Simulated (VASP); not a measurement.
Computed with optB88-vdW, VASP's PBE PAW potentials (set 64) (plane waves; VASP).

Input for VASP

### POSCAR
```
Sb
1
    4.0527307066    -2.1932063043     0.0083555174
    4.0527307066     2.1932063043     0.0083555174
    2.8584031508    -0.0000000000     3.6144680832
Sb
2
Direct
  0.2329641919   0.2329641919   0.2329641919
  0.7670358081   0.7670358081   0.7670358081
```

### INCAR
```
! general
SYSTEM   = Sb
PREC     = Accurate
ENCUT    = 520
LREAL    = .FALSE.
LASPH    = .TRUE.

! electronic loop
EDIFF    = 1E-6
NELM     = 100
ALGO     = Normal
LMAXMIX  = 4

! smearing
ISMEAR   = 0
SIGMA    = 0.05

! functional
GGA      = BO
LUSE_VDW = .TRUE.
AGGAC    = 0.0
PARAM1   = 0.1833333333
PARAM2   = 0.22

! ions
IBRION   = 2
NSW      = 60
ISIF     = 3
EDIFFG   = -0.01

! output
LWAVE    = .FALSE.
LCHARG   = .FALSE.
```

**KPOINTS**
```
kpoints
0
G
  7 7 7
```

POTCAR, in this order: Sb (PBE.64 set). Program: vasp_std.

Output

File OSZICAR:
```
       N       E                     dE             d eps       ncg     rms          rms(c)
DAV:   1     0.449250012424E+02    0.44925E+02   -0.37017E+03   792   0.876E+02
DAV:   2    -0.249906181705E+01   -0.47424E+02   -0.46351E+02  1134   0.123E+02
DAV:   3    -0.429998118684E+01   -0.18009E+01   -0.17849E+01   986   0.302E+01
DAV:   4    -0.431903738138E+01   -0.19056E-01   -0.19045E-01   912   0.329E+00
DAV:   5    -0.431921928942E+01   -0.18191E-03   -0.18191E-03   917   0.369E-01    0.237E+00
DAV:   6    -0.431826403388E+01    0.95526E-03   -0.57588E-03   865   0.609E-01    0.146E+00
DAV:   7    -0.431948138693E+01   -0.12174E-02   -0.13907E-02   852   0.957E-01    0.743E-02
DAV:   8    -0.431957117416E+01   -0.89787E-04   -0.32501E-04   815   0.151E-01    0.244E-02
DAV:   9    -0.431959502044E+01   -0.23846E-04   -0.36505E-05   897   0.546E-02    0.109E-02
DAV:  10    -0.431959593405E+01   -0.91361E-06   -0.45730E-06   868   0.145E-02
   1 F= -.43195959E+01 E0= -.43195959E+01  d E =-.431960E+01
       N       E                     dE             d eps       ncg     rms          rms(c)
DAV:   1    -0.431975974505E+01   -0.16472E-03   -0.28612E-03   826   0.323E-01    0.285E-02
DAV:   2    -0.431973540754E+01    0.24338E-04   -0.82891E-05   850   0.679E-02    0.164E-02
DAV:   3    -0.431972591587E+01    0.94917E-05   -0.44430E-05   945   0.373E-02    0.348E-03
DAV:   4    -0.431972625217E+01   -0.33630E-06   -0.28119E-06   763   0.130E-02
   2 F= -.43197263E+01 E0= -.43197262E+01  d E =-.130318E-03
       N       E                     dE             d eps       ncg     rms          rms(c)
DAV:   1    -0.431977938101E+01   -0.53465E-04   -0.18255E-03   825   0.258E-01    0.224E-02
DAV:   2    -0.431976339894E+01    0.15982E-04   -0.53496E-05   850   0.545E-02    0.129E-02
DAV:   3    -0.431975731012E+01    0.60888E-05   -0.29198E-05   934   0.303E-02    0.287E-03
DAV:   4    -0.431975756716E+01   -0.25703E-06   -0.18205E-06   637   0.106E-02
   3 F= -.43197576E+01 E0= -.43197575E+01  d E =-.161633E-03
       N       E                     dE             d eps       ncg     rms          rms(c)
DAV:   1    -0.431981653728E+01   -0.59227E-04   -0.31457E-03   809   0.326E-01    0.304E-02
DAV:   2    -0.431979969589E+01    0.16841E-04   -0.81418E-05   807   0.692E-02    0.184E-02
DAV:   3    -0.431978591131E+01    0.13785E-04   -0.35295E-05   863   0.330E-02    0.465E-03
DAV:   4    -0.431978581315E+01    0.98150E-07   -0.78454E-07   471   0.737E-03
   4 F= -.43197858E+01 E0= -.43197858E+01  d E =-.282460E-04
```

### OUTCAR
```
------------------------ aborting loop because EDIFF is reached ----------------------------------------
  FORCE on cell =-STRESS in cart. coord.  units (eV):
  Direction    XX          YY          ZZ          XY          YZ          ZX
  --------------------------------------------------------------------------------------
  Total       -0.0125324     -0.0172138     -0.0167003      0.0000000      0.0000000      0.0015505
  in kB       -0.3130741     -0.4300232     -0.4171951      0.0000000      0.0000000      0.0387331
  external PRESSURE =      -0.3867641 kB  Pullay stress =       0.0000000 kB
  volume of cell :       64.14
      direct lattice vectors                 reciprocal lattice vectors
     4.038780855 -2.197388893  0.001191577     0.123828465 -0.227542790 -0.097378140
     4.038780855  2.197388893  0.001191577     0.123828465  0.227542790 -0.097378140
     2.842175639  0.000000000  3.614181239    -0.000081651  0.000000000  0.276752050
 POSITION                                       TOTAL-FORCE (eV/Angst)
 -----------------------------------------------------------------------------------
      2.54282      0.00000      0.84217         0.006241      0.000000      0.002067
      8.37692      0.00000      2.77440        -0.006241      0.000000     -0.002067
 -----------------------------------------------------------------------------------
    total drift:                               -0.000000      0.000000     -0.000000
  FREE ENERGIE OF THE ION-ELECTRON SYSTEM (eV)
  ---------------------------------------------------
  free  energy   TOTEN  =        -4.3197858132 eV

  energy  without entropy=       -4.3197857735  energy(sigma->0) =       -4.31978579

 reached required accuracy - stopping structural energy minimisation
```
(Selected blocks of OUTCAR.)

**CONTCAR**
```
Sb
   1.00000000000000
     4.0387808545932886   -2.1973888928064502    0.0011915773233984
     4.0387808545932886    2.1973888928064502    0.0011915773233984
     2.8421756386054451    0.0000000000000000    3.6141812393638544
  Sb
     2
Direct
     0.2328643737856368    0.2328643737856368    0.2328643737856111
     0.7671356262143633    0.7671356262143633    0.7671356262143890
```

The compound is Sb in the a7 structure. This run relaxes it. Symmetry was kept, so distortions that lower it aren't found. The start is the result of an earlier pass.
